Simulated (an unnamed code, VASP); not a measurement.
# One calculation of CsNb, two programs

The input POSCAR:

```
CsNb
1.0
    3.9877390500      0.0000000000      0.0000000000
    0.0000000000      3.9877390500      0.0000000000
    0.0000000000      0.0000000000      3.9877390500
Cs Nb
1 1
Direct
    0.0000000000      0.0000000000      0.0000000000
    0.5000000000      0.5000000000      0.5000000000
```

The input INCAR.step1:

```
ALGO = Normal
EDIFF = 1E-4
ENCUT = 600
GGA = PE
ISMEAR = 1
LASPH = T
LCHARG = F
LREAL = F
LWAVE = T
NELM = 80
PREC = Accurate
SIGMA = 0.1508
```

Contents of INCAR.step2:

```
ALGO = Normal
EDIFF = 1E-6
EDIFFG = -0.01
ENCUT = 600
IBRION = 2
ISIF = 3
ISMEAR = 1
ISTART = 1
LASPH = T
LCHARG = F
LMIXTAU = T
LREAL = F
LWAVE = F
METAGGA = R2SCAN
NELM = 80
NSW = 80
PREC = Accurate
SIGMA = 0.1508
```

Contents of KPOINTS:

```
k-points
0
Gamma
  9 9 9
```

Input for the unnamed code:

```yaml
crystal:
  lattice:
    - [3.98773905, 0.0, 0.0]
    - [0.0, 3.98773905, 0.0]
    - [0.0, 0.0, 3.98773905]
  atoms:
    - { symbol: Cs, position: [0.0, 0.0, 0.0] }
    - { symbol: Nb, position: [0.5, 0.5, 0.5] }
  symmetry: { tolerance: 0.0003 }
kpoints:
  mp_grid: { grid: [9, 9, 9], shift: [0, 0, 0] }
magnetization:
  spin_polarized: false
scf:
  occupations: { method: cold, width: 0.1508 }
  lower_state_search: "off"
hamiltonian:
  pseudopotentials: { kind: paw }
  xc: r2scan
basis:
  ecutwfc: 500
  fft_grid_basis: typed
relax:
  max_steps: 60
  cell: { p_target: 0.0 }
output:
  forces: true
  stress: true
  eigenvalues: true
  bader: true
  populations: true
  elf: true
  write_potential: true
  volumetric_format: npy
  dos:
    e_range: [-12, 8]
    de: 0.05
    projected: { site_lists: { Cs: [Cs], Nb: [Nb] } }
  write_density: true
checkpoint:
  read: saved_state
```

The cell was built by a generator and needn't be a form met in nature.

Alike in both runs: task relaxation of cell and atoms; functional r2SCAN; k mesh 9 × 9 × 9; no spin polarisation.

|  | VASP | unnamed code |
| --- | --- | --- |
| version | VASP 6.6.1 | unnamed code |
| potentials or method | VASP PAW PBE potentials, release 64 (Cs_sv, Nb_sv) | PAW plane waves |
| plane-wave cutoff (eV) | 600 | 500 |
| occupations | methfessel-paxton of order 1, width 0.1508 eV | cold, width 0.1508 eV |
| valence electrons in the cell | 22 | 22 |

The unnamed code gave:

| Property | Result |
| --- | --- |
| relaxed volume (Å³/atom) | 24.95 |
| relaxed cell length with the largest relative difference (Å) | 3.682 |
| energy change over the relaxation (meV/atom) | -95 |

Problem. What did VASP give for the same quantities?

Solution. Relaxed volume (Å³/atom): 25.80; relaxed cell length with the largest relative difference (Å): 3.723; energy change over the relaxation (meV/atom): -71.

Caveats: the volume moved by over 15 %; the PAW data sets were made with another functional, which shifts forces and pressure a little (VASP). Spin-orbit coupling is left out, which matters for the levels of Cs.

Run times:

|  | unnamed code | VASP |
| --- | --- | --- |
| wall time | 19 s | not given |
| run on | 2 threads | 1 core |
| processor | Intel Xeon Platinum 8488C (Sapphire Rapids) | Intel Xeon Platinum 8375C (Ice Lake) |
| launch command | `dft run input.yaml --threads 2 --pin off --max-ram 3584MiB --backend cpu --events-out ev --progress --plain --runs-dir out` | `mpirun -np 1 vasp_std > vasp.out` |

Each time is that of a single run on a shared host, so it is rough. The unnamed code's time covers its whole relaxation, of 5 steps. The unnamed code was a development build.
